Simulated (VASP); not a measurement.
Given:

```xyz
12
Lattice="6.6203 0.0000 0.0000 0.0000 6.6203 0.0000 0.0000 0.0000 6.6203" Properties=species:S:1:pos:R:3 pbc="T T T"
Ge     0.0000     0.0000     6.6203
Ge     3.3101     3.3101     6.6203
Ge     0.0000     3.3101     3.3101
Ge     3.3101     0.0000     3.3101
Se     2.6179     2.6179     2.6179
Se     5.9280     0.6922     4.0024
Se     4.0024     5.9280     0.6922
Se     0.6922     4.0024     5.9280
Se     4.0024     4.0024     4.0024
Se     0.6922     5.9280     2.6179
Se     2.6179     0.6922     5.9280
Se     5.9280     2.6179     0.6922
```

The numbers are results of PBEsol GGA, VASP's PBE PAW potentials (set 64) (plane waves; VASP), not measurements. Numerical set-up: 400 eV cut-off, 5×5×5 Γ-centred mesh, tetrahedra with Blöchl corrections, potentials Ge_d Se.

Task: Tabulate the total density of states (states/eV per cell) against energy (eV; zero at the valence-band maximum or, without a gap, the Fermi level).

Result: 
```
E (eV) | DOS (states/eV)
    -9.94 |  0.00
    -9.75 |  0.00
    -9.46 |  0.00
    -9.27 |  0.00
    -9.08 | ################# 8.11
    -8.79 | ####################### 10.9
    -8.60 | ############## 6.71
    -8.31 | #### 2.08
    -8.12 | ## 0.83
    -7.93 |  0.03
    -7.64 |  0.00
    -7.45 |  0.00
    -7.26 |  0.00
    -6.97 |  0.00
    -6.78 |  0.00
    -6.50 |  0.00
    -6.30 |  0.00
    -6.11 | ###### 2.63
    -5.83 | ######################## 11.1
    -5.63 | ############## 6.28
    -5.44 | ######### 3.98
    -5.16 | ###### 2.60
    -4.96 | ################ 7.55
    -4.68 | ######################### 11.4
    -4.49 | ################### 8.92
    -4.30 | ############# 6.22
    -4.01 | ######################### 11.6
    -3.82 | ############################## 13.9
    -3.63 | ############ 5.72
    -3.34 | # 0.52
    -3.15 | ################### 8.82
    -2.86 | ################# 7.67
    -2.67 | ############ 5.55
    -2.48 | ########### 5.21
    -2.19 | ############# 5.93
    -2.00 | ################ 7.52
    -1.81 | ########## 4.72
    -1.52 | ########## 4.73
    -1.33 | ############ 5.43
    -1.05 | ########## 4.79
    -0.85 | ######### 4.20
    -0.66 | #### 2.01
    -0.38 | ## 1.05
    -0.18 | # 0.51
     0.01 | ############ 5.39
     0.29 | ######################## 11.2
     0.48 | ######################### 11.4
     0.77 | ########### 5.19
     0.96 | #### 2.04
     1.15 | ## 0.90
     1.44 | ############## 6.39
     1.63 | ############### 7.05
     1.82 | ####################### 10.7
     2.11 | ########################## 11.9
     2.30 | ##################### 9.77
     2.59 | ######### 4.14
     2.78 | #### 1.89
     2.97 | ## 0.98
     3.26 |  0.00
     3.45 |  0.00
```
Within 2 eV below the Fermi level the largest weight inside VASP's projection spheres is Se p, then Ge s.

The structure was generated: GeSe2 was put into the pyrite type (Pa-3), which need not be its known phase. It was relaxed first, which changed the volume by +24 %.
